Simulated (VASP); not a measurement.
All values below come from RPBE GGA, VASP's PBE PAW potentials (set 64) (plane waves; VASP 6.6.1).

The input files of a VASP run:

### INCAR
```
LASPH = .TRUE.
NELM = 200   # most electronic steps
ENCUT = 520   # plane-wave cut-off (eV)
SYSTEM = Be atom
ISPIN = 2
LORBIT = 10
SIGMA = 0.01   # width (eV)
PREC = Normal
LREAL = .FALSE.   # projection in real space or not
NUPDOWN = 0
EDIFF = 1E-6   # SCF stop (eV)
GGA = RP   # RPBE
MAGMOM = 0
ISMEAR = 0
ALGO = All   # all-band CG
ISYM = 0
LCHARG = .FALSE.
LWAVE = .FALSE.
```

POSCAR:
```
Be atom
1.0
 12.0000000000   0.0000000000   0.0000000000
  0.0000000000  12.5000000000   0.0000000000
  0.0000000000   0.0000000000  13.0000000000
Be
1
Cartesian
  0.0000000000   0.0000000000   0.0000000000
```

**KPOINTS**
```
Automatic mesh
0
Gamma
1 1 1
0 0 0
```

POTCAR, in this order: Be (PBE.64 set). Program: vasp_gam. Read from the step before: WAVECAR.

Output

File OSZICAR:
```
       N       E                     dE             d eps       ncg     rms           ort
SDA:   1    -0.689303923306E-01   -0.68930E-01    0.00000E+00     5   0.397E-02   0.000E+00
CGA:   2    -0.705591743626E-01   -0.16288E-02   -0.16316E-02     5   0.261E-03  -0.140E-04
CGA:   3    -0.706480381961E-01   -0.88864E-04   -0.88688E-04     5   0.145E-04   0.152E-05
CGA:   4    -0.706530292761E-01   -0.49911E-05   -0.49761E-05     5   0.141E-05   0.144E-06
CGA:   5    -0.706537785430E-01   -0.74927E-06   -0.86455E-06     5   0.474E-06  -0.314E-06
   1 F= -.70653779E-01 E0= -.70653779E-01  d E =-.242692E-12  mag=     0.0000
```

OUTCAR:
```
------------------------ aborting loop because EDIFF is reached ----------------------------------------
  FORCE on cell =-STRESS in cart. coord.  units (eV):
  Direction    XX          YY          ZZ          XY          YZ          ZX
  --------------------------------------------------------------------------------------
  Total       -0.0007699     -0.0003559     -0.0001848      0.0000000     -0.0000000     -0.0000000
  in kB       -0.0006325     -0.0002924     -0.0001518      0.0000000     -0.0000000     -0.0000000
  external PRESSURE =      -0.0003589 kB  Pullay stress =       0.0000000 kB
  volume of cell :     1950.00
      direct lattice vectors                 reciprocal lattice vectors
    12.000000000  0.000000000  0.000000000     0.083333333  0.000000000  0.000000000
     0.000000000 12.500000000  0.000000000     0.000000000  0.080000000  0.000000000
     0.000000000  0.000000000 13.000000000     0.000000000  0.000000000  0.076923077
 POSITION                                       TOTAL-FORCE (eV/Angst)
 -----------------------------------------------------------------------------------
      0.00000      0.00000      0.00000        -0.000000      0.000000     -0.000000
 -----------------------------------------------------------------------------------
    total drift:                               -0.000000      0.000000     -0.000000
  FREE ENERGIE OF THE ION-ELECTRON SYSTEM (eV)
  ---------------------------------------------------
  free  energy   TOTEN  =        -0.0706537785 eV

  energy  without entropy=       -0.0706537785  energy(sigma->0) =       -0.07065378

 total charge

# of ion       s       p       d       tot
------------------------------------------
    1        0.672   0.000   0.000   0.672

 magnetization (x)

# of ion       s       p       d       tot
------------------------------------------
    1        0.000   0.000   0.000   0.000
```
(Selected blocks of OUTCAR.)

### OUTCAR
```
 val. band max:       -5.5636440553   @ k =   0.0000   0.0000   0.0000

 cond. band min:      -1.9460705837   @ k =   0.0000   0.0000   0.0000


 Fermi energy:        -5.5145994510

 spin component 1

 k-point     1 :       0.0000    0.0000    0.0000
  band No.  band energies     occupation
      1      -5.5636      1.00000
      2      -1.9461      0.00000
      3      -1.9454      0.00000
      4      -1.9443      0.00000
      5      -0.2108      0.00000

 Fermi energy:        -5.5145994510

 spin component 2

 k-point     1 :       0.0000    0.0000    0.0000
  band No.  band energies     occupation
      1      -5.5636      1.00000
      2      -1.9461      0.00000
      3      -1.9454      0.00000
      4      -1.9443      0.00000
      5      -0.2108      0.00000
```

The atom is in its ground state, the closed-shell 2s² singlet.

The cell is a free atom in a box.
